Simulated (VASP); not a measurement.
All values below come from PBEsol GGA, VASP's PBE PAW potentials (set 64) (plane waves; VASP 6.6.1).

The input files of a VASP run:

**POSCAR**
```
ZnS
1
    3.7124077316     0.0000000000     0.0000000000
    0.0000000000     3.7124077316     0.0000000000
    0.0000000000     0.0000000000     5.4343546370
Zn S
2 2
Direct
  1.0000000000   0.0000000000   0.0000000000
  0.5000000000   0.5000000000   0.5000000000
  0.5000000000   1.0000000000   0.2500000000
  0.0000000000   0.5000000000   0.7500000000
```

File KPOINTS:
```
Automatic mesh
0
G
  6 6 4
```

INCAR:
```
SYSTEM = ZnS
PREC = Accurate; ENCUT = 500; LREAL = .FALSE.
LASPH = .TRUE.
EDIFF = 1E-6; NELM = 100; ALGO = Normal
LMAXMIX = 4
ISMEAR = 0; SIGMA = 0.05
GGA = PS
IBRION = 2; NSW = 30; ISIF = 3
EDIFFG = -0.01
LWAVE = .FALSE.; LCHARG = .FALSE.
LATTICE_CONSTRAINTS = .FALSE. .FALSE. .TRUE.
```

POTCAR, in this order: Zn S (PBE.64 set). Program: vasp_std.

The run wrote:

File OSZICAR:
```
       N       E                     dE             d eps       ncg     rms          rms(c)
DAV:   1     0.228744572837E+03    0.22874E+03   -0.17529E+04  1320   0.194E+03
DAV:   2     0.579242644324E+01   -0.22295E+03   -0.21702E+03  1404   0.371E+02
DAV:   3    -0.154872634701E+02   -0.21280E+02   -0.21160E+02  1542   0.117E+02
DAV:   4    -0.159703585012E+02   -0.48310E+00   -0.48261E+00  1542   0.181E+01
DAV:   5    -0.159790870393E+02   -0.87285E-02   -0.87275E-02  1578   0.244E+00    0.108E+01
DAV:   6    -0.151420477035E+02    0.83704E+00   -0.22587E+00  1814   0.483E+01    0.817E+00
DAV:   7    -0.151713252581E+02   -0.29278E-01   -0.19248E+00  1338   0.848E+00    0.350E+00
DAV:   8    -0.151516645477E+02    0.19661E-01   -0.76971E-02  1816   0.376E+00    0.115E+00
DAV:   9    -0.151507413886E+02    0.92316E-03   -0.22745E-02  1792   0.233E+00    0.259E-01
DAV:  10    -0.151508372364E+02   -0.95848E-04   -0.96877E-04  1598   0.393E-01    0.178E-01
DAV:  11    -0.151509408573E+02   -0.10362E-03   -0.19176E-04  1470   0.182E-01    0.915E-02
DAV:  12    -0.151509386300E+02    0.22274E-05   -0.42999E-05  1584   0.109E-01    0.147E-02
DAV:  13    -0.151509401989E+02   -0.15689E-05   -0.39466E-06  1368   0.163E-02    0.441E-03
DAV:  14    -0.151509400656E+02    0.13331E-06   -0.39197E-07   798   0.105E-02
   1 F= -.15150940E+02 E0= -.15150940E+02  d E =-.151509E+02
       N       E                     dE             d eps       ncg     rms          rms(c)
DAV:   1    -0.151766410946E+02   -0.25701E-01   -0.44425E-01  1532   0.109E+01    0.119E+00
DAV:   2    -0.151579559192E+02    0.18685E-01   -0.95441E-02  1512   0.695E+00    0.520E-01
DAV:   3    -0.151548336892E+02    0.31222E-02   -0.47698E-03  1504   0.688E-01    0.255E-01
DAV:   4    -0.151538123300E+02    0.10214E-02   -0.67719E-04  1666   0.327E-01    0.899E-02
DAV:   5    -0.151537655224E+02    0.46808E-04   -0.26297E-04  1798   0.243E-01    0.135E-02
DAV:   6    -0.151537733888E+02   -0.78664E-05   -0.10447E-04  1470   0.136E-01    0.131E-02
DAV:   7    -0.151537736682E+02   -0.27939E-06   -0.12720E-05  1748   0.581E-02    0.818E-03
DAV:   8    -0.151537735459E+02    0.12230E-06   -0.17477E-06   714   0.277E-02
   2 F= -.15153774E+02 E0= -.15153774E+02  d E =-.283348E-02
       N       E                     dE             d eps       ncg     rms          rms(c)
DAV:   1    -0.151582836001E+02   -0.45099E-02   -0.81623E-02  1532   0.465E+00    0.512E-01
DAV:   2    -0.151548474041E+02    0.34362E-02   -0.17657E-02  1512   0.303E+00    0.223E-01
DAV:   3    -0.151542716327E+02    0.57577E-03   -0.86895E-04  1504   0.301E-01    0.109E-01
DAV:   4    -0.151540828093E+02    0.18882E-03   -0.13058E-04  1662   0.139E-01    0.396E-02
DAV:   5    -0.151540727897E+02    0.10020E-04   -0.47725E-05  1802   0.110E-01    0.599E-03
DAV:   6    -0.151540742798E+02   -0.14901E-05   -0.20649E-05  1404   0.610E-02    0.552E-03
DAV:   7    -0.151540745098E+02   -0.23000E-06   -0.23686E-06   714   0.259E-02
   3 F= -.15154075E+02 E0= -.15154075E+02  d E =-.313444E-02
```

**OUTCAR**
```
------------------------ aborting loop because EDIFF is reached ----------------------------------------
  FORCE on cell =-STRESS in cart. coord.  units (eV):
  Direction    XX          YY          ZZ          XY          YZ          ZX
  --------------------------------------------------------------------------------------
  Total        0.9533366      0.9533366     -0.0286498      0.0000000      0.0000000      0.0000000
  in kB       20.1845980     20.1845980     -0.6065893      0.0000000      0.0000000      0.0000000
  external PRESSURE =      13.2542022 kB  Pullay stress =       0.0000000 kB
  volume of cell :       75.67
      direct lattice vectors                 reciprocal lattice vectors
     3.712407732  0.000000000  0.000000000     0.269366964  0.000000000  0.000000000
     0.000000000  3.712407732  0.000000000     0.000000000  0.269366964  0.000000000
     0.000000000  0.000000000  5.490670685     0.000000000  0.000000000  0.182127113
  FREE ENERGIE OF THE ION-ELECTRON SYSTEM (eV)
  ---------------------------------------------------
  free  energy   TOTEN  =       -15.1540745098 eV

  energy  without entropy=      -15.1540745098  energy(sigma->0) =      -15.15407451

 reached required accuracy - stopping structural energy minimisation
```
(Selected blocks of OUTCAR.)

CONTCAR:
```
ZnS
   1.00000000000000
     3.7124077315999999    0.0000000000000000    0.0000000000000000
     0.0000000000000000    3.7124077315999999    0.0000000000000000
     0.0000000000000000    0.0000000000000000    5.4906706845353117
  Zn              S
     2     2
Direct
     0.0000000000000000    0.0000000000000000    0.0000000000000000
     0.5000000000000000    0.5000000000000000    0.5000000000000000
     0.5000000000000000    0.0000000000000000    0.2500000000000000
     0.0000000000000000    0.5000000000000000    0.7500000000000000
```

The compound is ZnS in the zinc blende structure. This cell is a film held at an in-plane strain of -2 % and -2 %. Symmetry was kept, so distortions that lower it aren't found.
